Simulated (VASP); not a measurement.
These are PBE GGA, VASP's PBE PAW potentials (set 64) (plane waves; VASP) values and carry that method's errors.

A VASP calculation is set up with these files.

### POSCAR
```
MoSe2
1
    3.3175015651    -0.0000000000     0.0000000000
   -1.6587507826     2.8730404995     0.0000000000
    0.0000000000     0.0000000000    14.1352307999
Mo Se
2 4
Direct
  0.0000000000   0.0000000000   0.2500000000
  0.0000000000   0.0000000000   0.7500000000
  0.3333330000   0.6666670000   0.3681253459
  0.6666670000   0.3333330000   0.6318746541
  0.6666670000   0.3333330000   0.8681253459
  0.3333330000   0.6666670000   0.1318746541
```

### INCAR
```
SYSTEM = MoSe2
PREC = Accurate; ENCUT = 480; LREAL = .False.
LASPH = .True.
EDIFF = 1E-6; NELM = 100; ALGO = Normal
LMAXMIX = 4
ISMEAR = 0; SIGMA = 0.05
GGA = PE
IBRION = 2; NSW = 60; ISIF = 3
EDIFFG = -0.02
LWAVE = .False.; LCHARG = .False.
```

**KPOINTS**
```
Automatic
0
G
 7 7 2
```

POTCAR, in this order: Mo Se (PBE.64 set). Program: vasp_std.

The resulting files:

File OSZICAR:
```
...
DAV:   7    -0.399437459565E+02    0.35162E-06   -0.48293E-06   680   0.117E-02
   8 F= -.39943746E+02 E0= -.39943746E+02  d E =-.295862E-02
       N       E                     dE             d eps       ncg     rms          rms(c)
DAV:   1    -0.399445297882E+02   -0.78348E-03   -0.32547E-02   704   0.902E-01    0.101E-01
DAV:   2    -0.399443543624E+02    0.17543E-03   -0.15890E-03   734   0.247E-01    0.511E-02
DAV:   3    -0.399443055062E+02    0.48856E-04   -0.71046E-05   864   0.523E-02    0.278E-02
DAV:   4    -0.399442757866E+02    0.29720E-04   -0.11493E-04   730   0.463E-02    0.106E-02
DAV:   5    -0.399442767241E+02   -0.93758E-06   -0.16000E-05   958   0.198E-02    0.863E-03
DAV:   6    -0.399442762589E+02    0.46528E-06   -0.68393E-06   752   0.128E-02
   9 F= -.39944276E+02 E0= -.39944276E+02  d E =-.530302E-03
       N       E                     dE             d eps       ncg     rms          rms(c)
DAV:   1    -0.399480115151E+02   -0.37348E-02   -0.29139E-01   704   0.270E+00    0.305E-01
DAV:   2    -0.399464578778E+02    0.15536E-02   -0.14110E-02   728   0.736E-01    0.152E-01
DAV:   3    -0.399460193518E+02    0.43853E-03   -0.62776E-04   864   0.155E-01    0.837E-02
DAV:   4    -0.399457514698E+02    0.26788E-03   -0.10602E-03   724   0.140E-01    0.319E-02
DAV:   5    -0.399457594582E+02   -0.79884E-05   -0.14273E-04  1018   0.592E-02    0.254E-02
DAV:   6    -0.399457565947E+02    0.28635E-05   -0.63875E-05   928   0.384E-02    0.118E-02
DAV:   7    -0.399457574087E+02   -0.81392E-06   -0.21505E-05   998   0.229E-02    0.415E-03
DAV:   8    -0.399457576435E+02   -0.23489E-06   -0.96694E-07   424   0.674E-03
  10 F= -.39945758E+02 E0= -.39945758E+02  d E =-.201169E-02
       N       E                     dE             d eps       ncg     rms          rms(c)
DAV:   1    -0.399572348162E+02   -0.11477E-01   -0.11613E+00   704   0.539E+00    0.616E-01
DAV:   2    -0.399511876274E+02    0.60472E-02   -0.55917E-02   728   0.147E+00    0.307E-01
DAV:   3    -0.399494332298E+02    0.17544E-02   -0.24389E-03   864   0.307E-01    0.171E-01
DAV:   4    -0.399483331451E+02    0.11001E-02   -0.44131E-03   724   0.285E-01    0.639E-02
DAV:   5    -0.399483602452E+02   -0.27100E-04   -0.54292E-04  1018   0.116E-01    0.493E-02
DAV:   6    -0.399483563625E+02    0.38827E-05   -0.27297E-04   926   0.788E-02    0.274E-02
DAV:   7    -0.399483564443E+02   -0.81813E-07   -0.11105E-04   986   0.514E-02    0.898E-03
DAV:   8    -0.399483577731E+02   -0.13288E-05   -0.48186E-06   782   0.141E-02    0.340E-03
DAV:   9    -0.399483582233E+02   -0.45015E-06   -0.12590E-06   470   0.649E-03
  11 F= -.39948358E+02 E0= -.39948358E+02  d E =-.461227E-02
       N       E                     dE             d eps       ncg     rms          rms(c)
DAV:   1    -0.399862280956E+02   -0.37870E-01   -0.45823E+00   704   0.107E+01    0.125E+00
DAV:   2    -0.399637466249E+02    0.22481E-01   -0.21780E-01   728   0.291E+00    0.620E-01
DAV:   3    -0.399567754716E+02    0.69712E-02   -0.91757E-03   864   0.600E-01    0.355E-01
DAV:   4    -0.399521530413E+02    0.46224E-02   -0.18751E-02   722   0.583E-01    0.129E-01
DAV:   5    -0.399522410258E+02   -0.87984E-04   -0.19774E-03  1008   0.224E-01    0.949E-02
DAV:   6    -0.399522788388E+02   -0.37813E-04   -0.12216E-03   946   0.165E-01    0.693E-02
DAV:   7    -0.399522541965E+02    0.24642E-04   -0.66112E-04  1008   0.123E-01    0.213E-02
DAV:   8    -0.399522625868E+02   -0.83903E-05   -0.25353E-05   794   0.316E-02    0.103E-02
DAV:   9    -0.399522635258E+02   -0.93893E-06   -0.10411E-05   966   0.152E-02    0.360E-03
DAV:  10    -0.399522640936E+02   -0.56780E-06   -0.87647E-07   470   0.603E-03
  12 F= -.39952264E+02 E0= -.39952264E+02  d E =-.851814E-02
       N       E                     dE             d eps       ncg     rms          rms(c)
DAV:   1    -0.400794561669E+02   -0.12719E+00   -0.17846E+01   704   0.211E+01    0.261E+00
DAV:   2    -0.400030853958E+02    0.76371E-01   -0.84255E-01   716   0.573E+00    0.127E+00
DAV:   3    -0.399756503402E+02    0.27435E-01   -0.33244E-02   872   0.116E+00    0.766E-01
DAV:   4    -0.399554206178E+02    0.20230E-01   -0.81278E-02   728   0.120E+00    0.261E-01
DAV:   5    -0.399556673307E+02   -0.24671E-03   -0.72322E-03  1006   0.429E-01    0.188E-01
DAV:   6    -0.399560381448E+02   -0.37081E-03   -0.49986E-03   994   0.329E-01    0.163E-01
DAV:   7    -0.399558585686E+02    0.17958E-03   -0.36853E-03  1000   0.279E-01    0.495E-02
DAV:   8    -0.399559090171E+02   -0.50448E-04   -0.14503E-04   812   0.754E-02    0.293E-02
DAV:   9    -0.399559090536E+02   -0.36595E-07   -0.90677E-05   990   0.435E-02    0.865E-03
DAV:  10    -0.399559119230E+02   -0.28694E-05   -0.41750E-06   772   0.139E-02    0.530E-03
DAV:  11    -0.399559119640E+02   -0.40942E-07   -0.42472E-07   442   0.442E-03
  13 F= -.39955912E+02 E0= -.39955912E+02  d E =-.121660E-01
       N       E                     dE             d eps       ncg     rms          rms(c)
DAV:   1    -0.399793475011E+02   -0.23436E-01   -0.32712E+00   704   0.901E+00    0.105E+00
DAV:   2    -0.399645075152E+02    0.14840E-01   -0.15481E-01   722   0.244E+00    0.516E-01
DAV:   3    -0.399595643193E+02    0.49432E-02   -0.63851E-03   848   0.494E-01    0.300E-01
DAV:   4    -0.399560808682E+02    0.34835E-02   -0.13256E-02   734   0.485E-01    0.108E-01
DAV:   5    -0.399561493082E+02   -0.68440E-04   -0.14234E-03  1012   0.187E-01    0.807E-02
DAV:   6    -0.399561640928E+02   -0.14785E-04   -0.77142E-04   978   0.131E-01    0.539E-02
DAV:   7    -0.399561568757E+02    0.72171E-05   -0.44315E-04   994   0.987E-02    0.180E-02
DAV:   8    -0.399561635365E+02   -0.66608E-05   -0.17605E-05   814   0.281E-02    0.859E-03
DAV:   9    -0.399561650780E+02   -0.15415E-05   -0.87283E-06   898   0.147E-02    0.259E-03
DAV:  10    -0.399561654378E+02   -0.35981E-06   -0.66354E-07   456   0.530E-03
  14 F= -.39956165E+02 E0= -.39956165E+02  d E =-.124195E-01
       N       E                     dE             d eps       ncg     rms          rms(c)
DAV:   1    -0.399964697365E+02   -0.40305E-01   -0.23335E+00   722   0.791E+00    0.139E+00
DAV:   2    -0.399652534191E+02    0.31216E-01   -0.10214E-01   722   0.196E+00    0.583E-01
DAV:   3    -0.399556588241E+02    0.95946E-02   -0.15730E-02   800   0.615E-01    0.264E-01
DAV:   4    -0.399530878990E+02    0.25709E-02   -0.89913E-03   746   0.445E-01    0.118E-01
DAV:   5    -0.399532027055E+02   -0.11481E-03   -0.43282E-04   898   0.125E-01    0.514E-02
DAV:   6    -0.399531648399E+02    0.37866E-04   -0.38614E-04   802   0.880E-02    0.973E-03
DAV:   7    -0.399531745936E+02   -0.97537E-05   -0.21444E-05   938   0.258E-02    0.743E-03
DAV:   8    -0.399531797157E+02   -0.51221E-05   -0.98359E-06   736   0.184E-02    0.478E-03
DAV:   9    -0.399531791070E+02    0.60874E-06   -0.22605E-06   526   0.868E-03
  15 F= -.39953179E+02 E0= -.39953179E+02  d E =0.298633E-02
       N       E                     dE             d eps       ncg     rms          rms(c)
DAV:   1    -0.399798883033E+02   -0.26709E-01   -0.12457E+00   728   0.580E+00    0.102E+00
DAV:   2    -0.399627404737E+02    0.17148E-01   -0.57045E-02   728   0.144E+00    0.418E-01
DAV:   3    -0.399577321660E+02    0.50083E-02   -0.92831E-03   800   0.463E-01    0.186E-01
DAV:   4    -0.399566196882E+02    0.11125E-02   -0.36418E-03   752   0.287E-01    0.891E-02
DAV:   5    -0.399566590080E+02   -0.39320E-04   -0.20808E-04   924   0.852E-02    0.356E-02
DAV:   6    -0.399566445257E+02    0.14482E-04   -0.17866E-04   794   0.611E-02    0.626E-03
DAV:   7    -0.399566476595E+02   -0.31339E-05   -0.10028E-05   852   0.203E-02    0.591E-03
DAV:   8    -0.399566491278E+02   -0.14682E-05   -0.33352E-06   634   0.109E-02    0.255E-03
DAV:   9    -0.399566491112E+02    0.16561E-07   -0.64037E-07   394   0.460E-03
  16 F= -.39956649E+02 E0= -.39956649E+02  d E =-.483673E-03
```

File OUTCAR:
```
------------------------ aborting loop because EDIFF is reached ----------------------------------------
  FORCE on cell =-STRESS in cart. coord.  units (eV):
  Direction    XX          YY          ZZ          XY          YZ          ZX
  --------------------------------------------------------------------------------------
  Total        0.0726389      0.0726389     -0.1079776     -0.0000000      0.0000000      0.0000000
  in kB        0.7957798      0.7957797     -1.1829252     -0.0000000      0.0000000      0.0000000
  external PRESSURE =       0.1362114 kB  Pullay stress =       0.0000000 kB
  volume of cell :      146.25
      direct lattice vectors                 reciprocal lattice vectors
     3.316191864  0.000000000 -0.000000000     0.301550707  0.174100390  0.000000000
    -1.658095932  2.871906266  0.000000000    -0.000000000  0.348200779  0.000000000
    -0.000000000 -0.000000000 15.355965649     0.000000000 -0.000000000  0.065121271
  FREE ENERGIE OF THE ION-ELECTRON SYSTEM (eV)
  ---------------------------------------------------
  free  energy   TOTEN  =       -39.9566491112 eV

  energy  without entropy=      -39.9566491112  energy(sigma->0) =      -39.95664911

 reached required accuracy - stopping structural energy minimisation
```
(Selected blocks of OUTCAR.)

File CONTCAR:
```
MoSe2
   1.00000000000000
     3.3161918644691220    0.0000000000000361   -0.0000000000000000
    -1.6580959322845099    2.8719062656998626    0.0000000000000000
    -0.0000000000000000   -0.0000000000000000   15.3559656490484713
  Mo              Se
     2     4
Direct
     0.0000000000000000    0.0000000000000000    0.2500000000000000
     0.0000000000000000    0.0000000000000000    0.7500000000000000
     0.3333330000000032    0.6666669999999968    0.3587854263626435
     0.6666669999999968    0.3333330000000032    0.6412145736373565
     0.6666669999999968    0.3333330000000032    0.8587854263626435
     0.3333330000000032    0.6666669999999968    0.1412145736373565
```

File OUTCAR:
```
 val. band max:        2.7973766448   @ k =   0.0000   0.0000   0.0000

 cond. band min:       4.4038153262   @ k =   0.1429   0.1429   0.0000


 Fermi energy:         3.0192780810

 k-point     1 :       0.0000    0.0000    0.0000
  band No.  band energies     occupation
      1     -11.3152      2.00000
      2     -11.2900      2.00000
      3     -10.3888      2.00000
      4     -10.3488      2.00000
      5      -2.6091      2.00000
      6      -2.3887      2.00000
      7       0.6851      2.00000
      8       0.7347      2.00000
      9       0.7347      2.00000
     10       0.7360      2.00000
     11       0.7360      2.00000
     12       1.4359      2.00000
     13       1.7139      2.00000
     14       1.7139      2.00000
     15       1.7148      2.00000
     16       1.7149      2.00000
     17       2.3870      2.00000
     18       2.7974      2.00000
     19       5.7117      0.00000
     20       5.7117      0.00000
     21       5.7270      0.00000
     22       5.7270      0.00000

 k-point     2 :       0.1429    0.0000    0.0000
  band No.  band energies     occupation
      1     -11.0573      2.00000
      2     -11.0330      2.00000
      3     -10.2317      2.00000
      4     -10.1949      2.00000
      5      -2.2923      2.00000
      6      -2.0751      2.00000
      7       0.0907      2.00000
      8       0.0937      2.00000
      9       0.1941      2.00000
     10       0.5214      2.00000
     11       1.0018      2.00000
     12       1.0044      2.00000
     13       1.3108      2.00000
     14       1.3145      2.00000
     15       1.7540      2.00000
     16       2.0816      2.00000
     17       2.3367      2.00000
     18       2.5832      2.00000
     19       4.9472      0.00000
     20       5.1398      0.00000
     21       5.2211      0.00000
     22       5.2820      0.00000

 k-point     3 :       0.2857   -0.0000    0.0000
  band No.  band energies     occupation
      1     -10.3935      2.00000
...
```

Energy and stress use the plane-wave basis of the starting cell. Without a dispersion term in the relaxation, distances and binding between the weakly bound layers, chains or molecules are unreliable, and so is what depends on them.

The structure comes from a computed database's MoSe2 entry (P6_3/mmc); how it stands against other phases isn't given here. This run relaxes it. Symmetry was kept, so distortions that lower it aren't found. The start is the result of an earlier pass.
